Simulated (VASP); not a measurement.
Data:

```xyz
2
Lattice="0.0000 2.3460 2.3460 2.3460 0.0000 2.3460 2.3460 2.3460 0.0000" Properties=species:S:1:pos:R:3 pbc="T T T"
Na     0.2000     0.0000     0.0000
F      2.3460     2.3460     2.3460
```

Calculation: PBE GGA, VASP's PBE PAW potentials (set 64) (plane waves; VASP). Numerical set-up: 600 eV cut-off, 10×10×10 Γ-centred mesh, Gaussian smearing of 0.050 eV, potentials Na_pv F.

Question: Give the force on each atom (eV/Å).

Answer: 
```
atom      Fx     Fy     Fz
----  ------  -----  -----
Na1   -0.515  0.000  0.000
F2     0.515  0.000  0.000
```

Question: Give the stress tensor in GPa (positive for a compressed cell).

Answer: 
```
 4.00   0.00   0.00
 0.00  -0.22   0.00
 0.00   0.00  -0.22
```
The pressure is its mean diagonal, 1.19 GPa.

The compound is NaF in the rock salt structure. This cell was strained or had an atom moved on purpose.
